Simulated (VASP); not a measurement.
# BePd (Pm-3m) in VASP: a series of runs

The runs below take BePd through single point, with PBEsol.

Program: VASP 6.6.1. These are calculated values, not measurements. Logs are shortened: lines on timing, memory, paths and dates and some standing lists are left out, and cuts for length are marked.

## (1) The cell of the first run

It takes space group Pm-3m (No. 221, cubic). Conventional cell: a = 2.784 Å, b = 2.784 Å, c = 2.784 Å, α = 90.00°, β = 90.00°, γ = 90.00°. Be (site symmetry m-3m) has 8 Pd at 2.41 Å and 6 Be at 2.78 Å within 3.2 Å. Pd (site symmetry m-3m) has 8 Be at 2.41 Å and 6 Pd at 2.78 Å within 3.2 Å.

## (2) Single point, PBEsol

Input file INCAR:

```
  PREC = Accurate
  ENCUT = 600
  EDIFF = 1E-6
  ISMEAR = 1
  SIGMA = 0.05
  LREAL = F
  LASPH = T
  NELM = 120
  ALGO = Normal
  ISIF = 2
  LWAVE = F
  LCHARG = F
  GGA = PS
  NBANDS = 13
  GGA_COMPAT = F
```

Input file KPOINTS:

```
Automatic mesh
0
Gamma
  17 17 17
```

Input file POSCAR:

```
BePd
1.0
    2.7835144968      0.0000000000      0.0000000000
    0.0000000000      2.7835144968      0.0000000000
    0.0000000000      0.0000000000      2.7835144968
Be Pd
1 1
Direct
    0.0000000000      0.0000000000      0.0000000000
    0.5000000000      0.5000000000      0.5000000000
```

Potentials or basis: VASP PAW PBE potentials, release 64 (Be, Pd).

Command:

```console
cat potpaw_PBE.64/Be/POTCAR potpaw_PBE.64/Pd/POTCAR > POTCAR
mpirun -np 1 vasp_std > vasp.out
```

OUTCAR:

```text
PREC = Accurate
   ENCUT = 600
   EDIFF = 1E-6
   ISMEAR = 1
   LREAL = F
   LASPH = T
   NELM = 120
   ISIF = 2
   GGA = PS

 ion  position               nearest neighbor table
   1  0.000  0.000  0.000-   2 2.41   2 2.41   2 2.41   2 2.41   2 2.41   2 2.41   2 2.41   2 2.41

   2  0.500  0.500  0.500-   1 2.41   1 2.41   1 2.41   1 2.41   1 2.41   1 2.41   1 2.41   1 2.41

  LATTYP: Found a simple cubic cell.
 ALAT       =     2.7835144968

  Lattice vectors:

 A1 = (   2.7835144968,   0.0000000000,   0.0000000000)
 A2 = (   0.0000000000,   2.7835144968,   0.0000000000)
 A3 = (   0.0000000000,   0.0000000000,   2.7835144968)

Analysis of symmetry for initial positions (statically):
=====================================================================
 Subroutine PRICEL returns:
 Original cell was already a primitive cell.

 Routine SETGRP: Setting up the symmetry group for a
 simple cubic supercell.

 Subroutine GETGRP returns: Found 48 space group operations
 (whereof 48 operations were pure point group operations)
 out of a pool of 48 trial point group operations.

The static configuration has the point symmetry O_h .

Analysis of symmetry for dynamics (positions and initial velocities):
=====================================================================
 Subroutine PRICEL returns:
 Original cell was already a primitive cell.

 Routine SETGRP: Setting up the symmetry group for a
 simple cubic supercell.

 Subroutine GETGRP returns: Found 48 space group operations
 (whereof 48 operations were pure point group operations)
 out of a pool of 48 trial point group operations.

The dynamic configuration has the point symmetry O_h .

 Subroutine INISYM returns: Found 48 space group operations
 (whereof 48 operations are pure point group operations),
 and found     1 'primitive' translations

----------------------------------------------------------------------------------------

                                     Primitive cell

  volume of cell :      21.5665

  direct lattice vectors                    reciprocal lattice vectors
     2.783514497  0.000000000  0.000000000     0.359258053  0.000000000  0.000000000
     0.000000000  2.783514497  0.000000000     0.000000000  0.359258053  0.000000000
     0.000000000  0.000000000  2.783514497     0.000000000  0.000000000  0.359258053

  length of vectors
     2.783514497  2.783514497  2.783514497     0.359258053  0.359258053  0.359258053

  position of ions in fractional coordinates (direct lattice)
     0.000000000  0.000000000  0.000000000
     0.500000000  0.500000000  0.500000000

  ion indices of the primitive-cell ions
   primitive index   ion index
                 1           1
                 2           2

----------------------------------------------------------------------------------------

 KPOINTS: Automatic mesh

Automatic generation of k-mesh.
 Grid dimensions read from file:
 generate k-points for:   17   17   17

 Generating k-lattice:

  Cartesian coordinates                     Fractional coordinates (reciprocal lattice)
     0.021132827  0.000000000  0.000000000     0.058823529  0.000000000  0.000000000
     0.000000000  0.021132827  0.000000000     0.000000000  0.058823529  0.000000000
     0.000000000  0.000000000  0.021132827     0.000000000  0.000000000  0.058823529

  Length of vectors
     0.021132827  0.021132827  0.021132827

  Shift w.r.t. Gamma in fractional coordinates (k-lattice)
     0.000000000  0.000000000  0.000000000

 Subroutine IBZKPT returns following result:
 ===========================================

 Found    165 irreducible k-points:

 Following reciprocal coordinates:
            Coordinates               Weight
  0.000000  0.000000  0.000000      1.000000
  0.058824  0.000000  0.000000      6.000000
  0.117647  0.000000  0.000000      6.000000
  0.176471  0.000000  0.000000      6.000000
  0.235294  0.000000  0.000000      6.000000
  0.294118  0.000000  0.000000      6.000000
[... 16 lines left out ...]
  0.411765  0.117647  0.000000     24.000000
  0.470588  0.117647  0.000000     24.000000
 [... further k-points ...]
   k-points           NKPTS =    165   k-points in BZ     NKDIM =    165   number of bands    NBANDS=     13
   number of dos      NEDOS =    301   number of ions     NIONS =      2
   total plane-waves  NPLWV =  13824
   dimension x,y,z NGX =    24 NGY =   24 NGZ =   24
   dimension x,y,z NGXF=    48 NGYF=   48 NGZF=   48
   ions per type =               1   1
   NGX,Y,Z   is equivalent  to a cutoff of  14.33, 14.33, 14.33 a.u.
   NGXF,Y,Z  is equivalent  to a cutoff of  28.67, 28.67, 28.67 a.u.
 SYSTEM =  unknown system
   PREC   = accura    normal or accurate (medium, high low for compatibility)
   ISTART =      0    job   : 0-new  1-cont  2-samecut
   ICHARG =      2    charge: 1-file 2-atom 10-const
   ISPIN  =      1    spin polarized calculation?
   LNONCOLLINEAR =      F non collinear calculations
   LSORBIT =      F    spin-orbit coupling
   LASPH  =      T    aspherical Exc in radial PAW
   ENCUT  =  600.0 eV  44.10 Ry    6.64 a.u.   5.56  5.56  5.56*2*pi/ulx,y,z
   NELM   =    120;   NELMIN=  2; NELMDL= -5     # of ELM steps
   EDIFF  = 0.1E-05   stopping-criterion for ELM
   LREAL  =      F    real-space projection
   EDIFFG = 0.1E-04   stopping-criterion for IOM
   NSW    =      0    number of steps for IOM
   IBRION =     -1    ionic relax: 0-MD 1-quasi-New 2-CG
   NFREE  =      0    steps in history (QN), initial steepest desc. (CG)
   ISIF   =      2    stress and relaxation
   ISYM   =      2    0-nonsym 1-usesym 2-fastsym
   POTIM  = 0.5000    time-step for ionic-motion
   TEBEG  =    0.0;   TEEND  =   0.0 temperature during run
   PSTRESS=    0.0 pullay stress
   NELECT =      12.0000    total number of electrons
   NUPDOWN=      -1.0000    fix difference up-down
   EMIN   =  10.00;   EMAX   =-10.00  energy-range for DOS
   EFERMI =   0.00;   METHOD = LEGACY
   ISMEAR =     1;   SIGMA  =   0.05  broadening in eV -4-tet -1-fermi 0-gaus
   EFERMI_NEDOS =   21; number of points for ismear=-14 and -15
   IALGO  =     38    algorithm
   IMIX   =      4    mixing-type and parameters
     AMIX     =   0.40;   BMIX     =  1.00
     AMIX_MAG =   1.60;   BMIX_MAG =  1.00
  volume/ion in A,a.u.               =      10.78        72.77
  Fermi-wavevector in a.u.,A,eV,Ry     =   1.346506  2.544528 24.668444  1.813080
  Thomas-Fermi vector in A             =   2.474333
   LORBIT       =      0    0 simple, 1 ext, 2 COOP (PROOUT), +10 PAW based schemes
   GGA     = PS    functional components
   LHFCALC =     F    Hartree Fock is set to
   AEXX    =    0.0000 exact exchange contribution
   IVDW    =     0    specifies the selected vdW correction
   LEPSILON=     F    determine dielectric tensor
   LRPA    =     F    only Hartree local field effects (RPA)
 non-spin polarized calculation
 Methfessel and Paxton  Order N= 1 SIGMA  =   0.05
  energy-cutoff  :      600.00
  volume of cell :       21.57
 maximum number of plane-waves:       739
 NGX is ok and might be reduce to    24
   NGX = 11   NGY = 11   NGZ = 11

 number of electron      12.0000005 magnetization

 Free energy of the ion-electron system (eV)
  ---------------------------------------------------
  ext. energy  EPLUGINS =         0.00000000
  ---------------------------------------------------
  free energy    TOTEN  =       -11.20619497 eV

  energy without entropy =      -11.20577374  energy(sigma->0) =      -11.20605456

 E-fermi :  10.2930     XC(G=0): -12.6697

 val. band max:       10.2759770025   @ k =   0.4706   0.1765   0.0000
 cond. band min:      10.2997317782   @ k =   0.4706   0.1176   0.0000
 fundamental gap:      0.0237547757
 Fermi energy:        10.2929655737

 k-point     1 :       0.0000    0.0000    0.0000
  band No.  band energies     occupation
      1       0.3276      2.00000
      2       4.4179      2.00000
      3       4.4179      2.00000
      4       7.8663      2.00000
      5       7.8663      2.00000
      6       7.8663      2.00000
      7      15.6865      0.00000
      8      15.6865      0.00000
      9      15.6865      0.00000
     10      24.7800      0.00000
     11      24.7800      0.00000
     12      27.6332      0.00000
     13      33.9618      0.00000

 k-point     2 :       0.0588    0.0000    0.0000
  band No.  band energies     occupation
      1       0.3961      2.00000
      2       4.4340      2.00000
      3       4.4548      2.00000
      4       7.7946      2.00000
      5       7.7946      2.00000
      6       7.8713      2.00000
      7      15.4212      0.00000
      8      15.8202      0.00000
      9      15.8202      0.00000
     10      24.6541      0.00000
     11      25.0435      0.00000
     12      27.6712      0.00000
     13      33.8838      0.00000

 k-point     3 :       0.1176    0.0000    0.0000
  band No.  band energies     occupation
      1       0.5969      2.00000
      2       4.4804      2.00000
      3       4.5619      2.00000
      4       7.5989      2.00000
      5       7.5989      2.00000
      6       7.8856      2.00000
      7      14.7326      0.00000
      8      16.2023      0.00000
      9      16.2023      0.00000
     10      24.3046      0.00000
     11      25.6257      0.00000
     12      27.8669      0.00000
     13      33.0610      0.00000

 k-point     4 :       0.1765    0.0000    0.0000
  band No.  band energies     occupation
      1       0.9159      2.00000
      2       4.5519      2.00000
      3       4.7273      2.00000
      4       7.3251      2.00000
      5       7.3251      2.00000
      6       7.9074      2.00000
      7      13.8238      0.00000
      8      16.7867      0.00000
      9      16.7867      0.00000
     10      23.8031      0.00000
     11      26.0646      0.00000
     12      28.3845      0.00000
     13      31.6055      0.00000

 k-point     5 :       0.2353    0.0000    0.0000
  band No.  band energies     occupation
      1       1.3289      2.00000
      2       4.6401      2.00000
      3       4.9296      2.00000
      4       7.0242      2.00000
      5       7.0242      2.00000
      6       7.9338      2.00000
      7      12.8584      0.00000
      8      17.5209      0.00000
      9      17.5209      0.00000
     10      23.2365      0.00000
     11      26.1901      0.00000
     12      28.9464      0.00000
     13      30.0423      0.00000
[... 257 lines left out ...]
 k-point    22 :       0.3529    0.1176    0.0000
  band No.  band energies     occupation
      1       2.5417      2.00000
      2       4.9166      2.00000
      3       5.1861      2.00000
      4       6.5594      2.00000
      5       6.5663      2.00000
      6       7.7964      2.00000
      7      11.3172      0.00000
      8      18.0421      0.00000
      9      19.3479      0.00000
     10      22.9191      0.00000
     11      24.9878      0.00000
     12      27.1307      0.00000
     13      27.4562      0.00000

 k-point    23 :       0.4118    0.1176    0.0000
  band No.  band energies     occupation
      1       2.9728      2.00000
      2       4.9249      2.00000
      3       5.1137      2.00000
      4       6.3965      2.00000
      5       6.6938      2.00000
      6       7.8216      2.00000
      7      10.6681     -0.00000
      8      18.7023      0.00000
      9      20.0241      0.00000
     10      22.6498      0.00000
     11      24.1508      0.00000
     12      26.4613      0.00000
     13      26.8563      0.00000

 k-point    24 :       0.4706    0.1176    0.0000
  band No.  band energies     occupation
      1       3.2524      2.00000
      2       4.8373      2.00000
      3       5.1011      2.00000
      4       6.3118      2.00000
      5       6.8179      2.00000
      6       7.8352      2.00000
      7      10.2997      0.77327
      8      19.1279      0.00000
      9      20.4587      0.00000
     10      22.5586      0.00000
     11      23.5611      0.00000
     12      25.8684      0.00000
     13      26.7209      0.00000

 [... further k-points ...]
[... 5 lines left out ...]
  --------------------------------------------------------------------------------------
  -------------------------------------------------------------------------------------
  Total        0.4110943      0.4110943      0.4110943      0.0000000      0.0000000      0.0000000
  in kB       30.5401802     30.5401802     30.5401802      0.0000000      0.0000000      0.0000000
  external PRESSURE =      30.5401802 kB  Pullay stress =       0.0000000 kB

 VOLUME and BASIS-vectors are now :
 -----------------------------------------------------------------------------
  energy-cutoff  :      600.00
  volume of cell :       21.57
      direct lattice vectors                 reciprocal lattice vectors
     2.783514497  0.000000000  0.000000000     0.359258053  0.000000000  0.000000000
     0.000000000  2.783514497  0.000000000     0.000000000  0.359258053  0.000000000
     0.000000000  0.000000000  2.783514497     0.000000000  0.000000000  0.359258053

 POSITION                                       TOTAL-FORCE (eV/Angst)
 -----------------------------------------------------------------------------------
      0.00000      0.00000      0.00000         0.000000      0.000000      0.000000
      1.39176      1.39176      1.39176         0.000000      0.000000      0.000000
 -----------------------------------------------------------------------------------
    total drift:                                0.000000     -0.000000     -0.000000

  FREE ENERGIE OF THE ION-ELECTRON SYSTEM (eV)
  ---------------------------------------------------
  free  energy   TOTEN  =       -11.2061949662 eV

  energy  without entropy=      -11.2057737426  energy(sigma->0) =      -11.20605456
```

Wall time 49 s (1 thread of Intel Xeon 8259CL, shared host); peak memory 0.19 GiB.

What came out:

- Free energy: -11.2062 eV
- Pressure: 3.1 GPa
- Band gap on the k mesh: zero (bands 6 and 7 overlap by 5.85 eV)

Caveat: the cell stands under pressure; the PAW data sets were made with another functional, which shifts forces and pressure a little.

## (3) Single point, PBEsol

This run uses another cell than the first one, of 10.95 Å³/atom.

Input file INCAR:

```
ALGO = Normal
EDIFF = 1E-6
ENCUT = 600
GGA = PS
GGA_COMPAT = F
ISIF = 2
ISMEAR = 1
LASPH = T
LCHARG = T
LELF = T
LREAL = F
LVHAR = T
LWAVE = F
NBANDS = 13
NELM = 120
PREC = Accurate
SIGMA = 0.05
```

Input file KPOINTS:

```
k-points
0
Gamma
  16 16 16
```

Input file POSCAR:

```
BePd
1.0
    2.7975728893      0.0000000000      0.0000000000
    0.0000000000      2.7975728893      0.0000000000
    0.0000000000      0.0000000000      2.7975728893
Be Pd
1 1
Direct
    0.0000000000      0.0000000000      0.0000000000
    0.5000000000      0.5000000000      0.5000000000
```

Potentials or basis: VASP PAW PBE potentials, release 64 (Be, Pd).

Command:

```console
cat potpaw_PBE.64/Be/POTCAR potpaw_PBE.64/Pd/POTCAR > POTCAR
mpirun -np 1 vasp_std > vasp.out
```

Run time: 46 s. Hardware: 1 thread of Intel Xeon 8259CL, shared host; peak memory 0.19 GiB.

The run converged. Its results:

- Free energy: -11.2094 eV
- Pressure: 0.1 GPa
- Band gap on the k mesh: zero (bands 6 and 7 overlap by 6.14 eV)

Levels at points of the mesh, in eV from the Fermi level:
```
           k point  band 3  band 4  band 5  band 6  band 7  band 8  band 9  band 10
(0.00, 0.00, 0.00)   -5.73   -2.36   -2.36   -2.36    5.40    5.40    5.40    14.40
(0.50, 0.00, 0.00)   -4.76   -3.96   -3.96   -2.22    0.00   10.35   10.35    11.41
(0.50, 0.50, 0.00)   -3.41   -3.41   -1.92   -1.92   -1.30    5.55    6.19     8.86
(0.50, 0.50, 0.50)   -6.53   -1.22   -1.22    4.84    5.61    5.61    5.61     6.84
```

Caveat: the PAW data sets were made with another functional, which shifts forces and pressure a little.

The gap in the log of VASP goes by the Fermi energy; the results here count the filled bands.